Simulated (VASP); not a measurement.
**From an unnamed-code input to VASP: BeSiAs2 (II-IV-V2 ordering on zincblende lattice)**

Unnamed-code input

```yaml
crystal:
  lattice:
    - [1.8862829615, 1.0890459756, 6.1555955333]
    - [-1.8862829615, 1.0890459756, 6.1555955333]
    - [0.0, -2.1780919512, 6.1555955333]
  atoms:
    - { symbol: Be, position: [1.0083585354, 0.0083585354, 0.0083585354] }
    - { symbol: Si, position: [0.4920330633, 0.4920330633, 0.4920330633] }
    - { symbol: As, position: [0.3679522611, 0.3679522611, 0.3679522611] }
    - { symbol: As, position: [0.8816561402, 0.8816561402, 0.8816561402] }
kpoints:
  mp_grid: { grid: [8, 8, 8] }
  band_path:
    path:
      - [0.0, 0.0, 0.0]
      - [-0.5, -0.5, -0.5]
      - [-0.5, -0.1875337148, -0.8124662852]
      - [-0.1875337148, 0.1875337148, -0.5]
      - [0.0, 0.0, -0.5]
      - [0.0, 0.3437668574, -0.3437668574]
      - [-0.3437668574, 0.0, -0.6562331426]
      - [-0.5, 0.0, -0.5]
      - [0.0, 0.5, 0.5]
    npoints: 1
hamiltonian:
  xc: pbe
scf:
  occupations: { method: fermi_dirac, width: 0.02 }
  n_extra_bands: 5
output:
  forces: true
  stress: true
  eigenvalues: true
```

Task: Translate this input to VASP.

Result: 

INCAR

```
LASPH = .TRUE.
ISIF = 2
LREAL = .FALSE.
IBRION = -1
EDIFF = 1E-7
GGA = PE
SIGMA = 0.02
PREC = Accurate
LWAVE = .FALSE.
NSW = 0
ISMEAR = -1
NELM = 120
NBANDS = 16
LCHARG = .FALSE.
ENCUT = 520
```

KPOINTS

```
KPOINTS created by Atomic Simulation Environment
0
Gamma
8 8 8
0 0 0
```

KPOINTS_OPT

```
special points
9
Reciprocal
0.0000000000 0.0000000000 0.0000000000 1
-0.5000000000 -0.5000000000 -0.5000000000 1
-0.5000000000 -0.1875337148 -0.8124662852 1
-0.1875337148 0.1875337148 -0.5000000000 1
0.0000000000 0.0000000000 -0.5000000000 1
0.0000000000 0.3437668574 -0.3437668574 1
-0.3437668574 0.0000000000 -0.6562331426 1
-0.5000000000 0.0000000000 -0.5000000000 1
0.0000000000 0.5000000000 0.5000000000 1
```

POSCAR

```
Be Si As
 1.0000000000000000
     1.8862829615074510    1.0890459755775403    6.1555955332951662
    -1.8862829615074510    1.0890459755775403    6.1555955332951662
     0.0000000000000000   -2.1780919512048547    6.1555955332863599
 Be  Si  As
   1   1   2
Cartesian
  1.8862829615074510  1.0890459755771245  6.3099508223153942
 -0.0000000000000000 -0.0000000000244901  9.0862695808183211
  0.0000000000000001 -0.0000000000183143  6.7948958845742391
  0.0000000000000000 -0.0000000000438831 16.2813557953714074
```

VASP ran with the recommended PBE PAW datasets (16 valence electrons in the cell). Other inputs would serve too.

```json
{"": "gap between bands v and c", "unnamed code": "0.03 eV", "VASP": "0.02 eV"}
{"": "least direct gap", "unnamed code": "0.37 eV", "VASP": "0.36 eV"}
{"": "pressure", "unnamed code": "1.7 GPa", "VASP": "2.0 GPa"}
{"": "largest force", "unnamed code": "0.26 eV/Å", "VASP": "0.30 eV/Å"}
```

Each program uses its own PAW datasets. VASP's cell holds 16 valence electrons and the unnamed code's 36. The unnamed code's stress includes a Pulay correction; VASP's doesn't.

The PBE single point behind this (4 atoms in its input) needed 3.6 min of wall time on one MPI rank of Intel Xeon Platinum 8488C. Launch command: `mpirun -np 1 vasp_std`. The host was shared, so the time is rough.
